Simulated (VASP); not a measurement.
# Rb2ZrH4 (P4/mmm) in VASP: notebook, part 2 of 2

VASP 6.6.1. Earlier steps stand in the parts before.

### 4 Single point, PBE

The input, INCAR:

```
SYSTEM = Rb2ZrH4
  PREC = Accurate
  ENCUT = 500
  EDIFF = 1E-6
  ISMEAR = 0
  SIGMA = 0.15
  LREAL = .False.
  LASPH = .True.
  NELM = 120
  ALGO = Normal
  ISIF = 2
  LWAVE = .False.
  LCHARG = .True.
  GGA = PE
  LELF = .True.
  LVHAR = .True.
  NBANDS = 26
  GGA_COMPAT = .False.
```

The input, KPOINTS:

```
regular mesh
0
Gamma
  2 2 3
  0 0 0
```

The input, POSCAR:

```
Rb2ZrH4
1.0
    7.6426817214      0.0000000000      0.0000000000
    0.0000000000      7.6426817214      0.0000000000
    0.0000000000      0.0000000000      2.9972686444
Rb Zr H
2 1 4
Direct
    0.5000000000      0.0000000000      0.5000000000
    0.0000000000      0.5000000000      0.5000000000
    0.0000000000      0.0000000000      0.5000000000
    0.2006175449      0.0000000000      0.0000000000
    0.7993824551      0.0000000000      0.0000000000
    0.0000000000      0.2006175449      0.0000000000
    0.0000000000      0.7993824551      0.0000000000
```

Potentials or basis: VASP PAW PBE potentials, release 64 (Rb_sv, Zr_sv, H).

Run with:

```bash
$ cat potpaw_PBE.64/Rb_sv/POTCAR potpaw_PBE.64/Zr_sv/POTCAR potpaw_PBE.64/H/POTCAR > POTCAR
$ mpirun -np 1 vasp_std > vasp.out
```

OUTCAR:

```text
SYSTEM = Rb2ZrH4
   PREC = Accurate
   ENCUT = 500
   EDIFF = 1E-6
   ISMEAR = 0
   LREAL = .False.
   LASPH = .True.
   NELM = 120
   ISIF = 2
   GGA = PE

 ion  position               nearest neighbor table
   1  0.500  0.000  0.500-   4 2.74   5 2.74   4 2.74   5 2.74   3 3.82   3 3.82   2 5.40   2 5.40
                             2 5.40   2 5.40
   2  0.000  0.500  0.500-   6 2.74   7 2.74   6 2.74   7 2.74   3 3.82   3 3.82   1 5.40   1 5.40
                             1 5.40   1 5.40
   3  0.000  0.000  0.500-   4 2.14   5 2.14   6 2.14   7 2.14   4 2.14   5 2.14   6 2.14   7 2.14
                             1 3.82   2 3.82   2 3.82   1 3.82
   4  0.201  0.000  0.000-   3 2.14   3 2.14   1 2.74   1 2.74
   5  0.799  0.000  0.000-   3 2.14   3 2.14   1 2.74   1 2.74
   6  0.000  0.201  0.000-   3 2.14   3 2.14   2 2.74   2 2.74
   7  0.000  0.799  0.000-   3 2.14   3 2.14   2 2.74   2 2.74

  LATTYP: Found a simple tetragonal cell.
 ALAT       =     7.6426817214
 C/A-ratio  =     0.3921749922

  Lattice vectors:

 A1 = (   7.6426817214,   0.0000000000,   0.0000000000)
 A2 = (   0.0000000000,   7.6426817214,   0.0000000000)
 A3 = (   0.0000000000,   0.0000000000,   2.9972686444)

Analysis of symmetry for initial positions (statically):
=====================================================================
 Subroutine PRICEL returns:
 Original cell was already a primitive cell.

 Routine SETGRP: Setting up the symmetry group for a
 simple tetragonal supercell.

 Subroutine GETGRP returns: Found 16 space group operations
 (whereof 16 operations were pure point group operations)
 out of a pool of 16 trial point group operations.

The static configuration has the point symmetry D_4h.

Analysis of symmetry for dynamics (positions and initial velocities):
=====================================================================
 Subroutine PRICEL returns:
 Original cell was already a primitive cell.

 Routine SETGRP: Setting up the symmetry group for a
 simple tetragonal supercell.

 Subroutine GETGRP returns: Found 16 space group operations
 (whereof 16 operations were pure point group operations)
 out of a pool of 16 trial point group operations.
[... 118 lines left out ...]
   LHFCALC =     F    Hartree Fock is set to
   AEXX    =    0.0000 exact exchange contribution
   IVDW    =     0    specifies the selected vdW correction
   LEPSILON=     F    determine dielectric tensor
   LRPA    =     F    only Hartree local field effects (RPA)
 non-spin polarized calculation
 Gauss-broadening in eV      SIGMA  =   0.15
  energy-cutoff  :      500.00
  volume of cell :      175.07
 maximum number of plane-waves:      4464
 NGX is ok and might be reduce to    56
   NGX = 27   NGY = 27   NGZ = 11

 number of electron      34.0000002 magnetization

 Free energy of the ion-electron system (eV)
  ---------------------------------------------------
  ext. energy  EPLUGINS =         0.00000000
  ---------------------------------------------------
  free energy    TOTEN  =       -23.91421279 eV

  energy without entropy =      -23.89390932  energy(sigma->0) =      -23.90406106

 E-fermi :   1.8699     XC(G=0):  -6.9327

 val. band max:        1.6508586495   @ k =   0.5000   0.0000   0.0000
 cond. band min:       1.8780454513   @ k =   0.0000   0.0000   0.3333
 fundamental gap:      0.2271868017
 Fermi energy:         1.8698608148

 k-point     1 :       0.0000    0.0000    0.0000
  band No.  band energies     occupation
      1     -47.9850      2.00000
      2     -27.6477      2.00000
      3     -27.6466      2.00000
      4     -26.0802      2.00000
      5     -26.0802      2.00000
      6     -25.4325      2.00000
[... 163 lines left out ...]
     25       5.2059      0.00000
     26       5.2059      0.00000

------------------------ aborting loop because EDIFF is reached ----------------------------------------

  FORCE on cell =-STRESS in cart. coord.  units (eV):
  Direction    XX          YY          ZZ          XY          YZ          ZX
  --------------------------------------------------------------------------------------
  -------------------------------------------------------------------------------------
  Total        0.5275057      0.5275057      0.1040573      0.0000000      0.0000000      0.0000000
  in kB        4.8274807      4.8274807      0.9522829      0.0000000      0.0000000      0.0000000
  external PRESSURE =       3.5357481 kB  Pullay stress =       0.0000000 kB

 VOLUME and BASIS-vectors are now :
 -----------------------------------------------------------------------------
  energy-cutoff  :      500.00
  volume of cell :      175.07
      direct lattice vectors                 reciprocal lattice vectors
     7.642681721  0.000000000  0.000000000     0.130844125  0.000000000  0.000000000
     0.000000000  7.642681721  0.000000000     0.000000000  0.130844125  0.000000000
     0.000000000  0.000000000  2.997268644     0.000000000  0.000000000  0.333637094

 POSITION                                       TOTAL-FORCE (eV/Angst)
 -----------------------------------------------------------------------------------
      3.82134      0.00000      1.49863         0.000000      0.000000     -0.000000
      0.00000      3.82134      1.49863         0.000000      0.000000     -0.000000
      0.00000      0.00000      1.49863         0.000000      0.000000     -0.000000
      1.53326      0.00000      0.00000        -0.032048      0.000000     -0.000000
      6.10943      0.00000      0.00000         0.032048      0.000000     -0.000000
      0.00000      1.53326      0.00000         0.000000     -0.032048      0.000000
      0.00000      6.10943      0.00000        -0.000000      0.032048      0.000000
 -----------------------------------------------------------------------------------
    total drift:                                0.000000     -0.000000     -0.000000

  FREE ENERGIE OF THE ION-ELECTRON SYSTEM (eV)
  ---------------------------------------------------
  free  energy   TOTEN  =       -23.9142127877 eV

  energy  without entropy=      -23.8939093248  energy(sigma->0) =      -23.90406106
```

It took 29 s on 1 thread of Intel Xeon 8481C, shared host; peak memory 0.26 GiB.

Results:

| Quantity | Value |
| --- | --- |
| Free energy | -23.9142 eV |
| Pressure | 0.4 GPa |
| Largest force | 0.032 eV/Å |
| Band gap on the k mesh | zero (bands 17 and 18 overlap by 1.22 eV) |

Forces in eV/Å, atoms in the order of the input:
```
Rb   0.000  0.000  0.000
Rb   0.000  0.000  0.000
Zr   0.000  0.000  0.000
H   -0.032  0.000  0.000
H    0.032  0.000  0.000
H    0.000 -0.032  0.000
H    0.000  0.032  0.000
```

Stress tensor (GPa, compression positive):
```
0.48 0.00 0.00
0.00 0.48 0.00
0.00 0.00 0.10
```

Caveat: the k points lie up to 0.70 Å⁻¹ apart, too coarse for converged energies and pressures of a metal.

### 5 Overview

```tsv
task	cell	k mesh	smearing	gap on the mesh (eV)	pressure (GPa)	largest force (eV/Å)
single point	a = 7.643, b = 7.643, c = 2.997 Å, 7 atoms, atomic positions A	2 × 2 × 6	gaussian 0.1 eV	none	0.5	0.05
relaxation of cell and atoms	relaxed from a = 5.971, b = 5.971, c = 4.403 Å, 7 atoms, atomic positions B	2 × 2 × 3	gaussian 0.15 eV	none	0.1	0.03
single point	a = 7.643, b = 7.643, c = 2.997 Å, 7 atoms, atomic positions A	2 × 2 × 3	gaussian 0.15 eV	none	0.4	0.03
```

Alike in all rows: level PBE; potentials or basis VASP PAW PBE potentials, release 64 (Rb_sv, Zr_sv, H); no spin polarisation; cutoff (eV) 500.

Caveats: all runs use coarse meshes; the highest band is partly filled, so the run has too few bands (at least some runs).

Total energies depend on the potentials used, so only differences within one code and one set of settings carry meaning.

The gap in the log of VASP goes by the Fermi energy; the results here count the filled bands.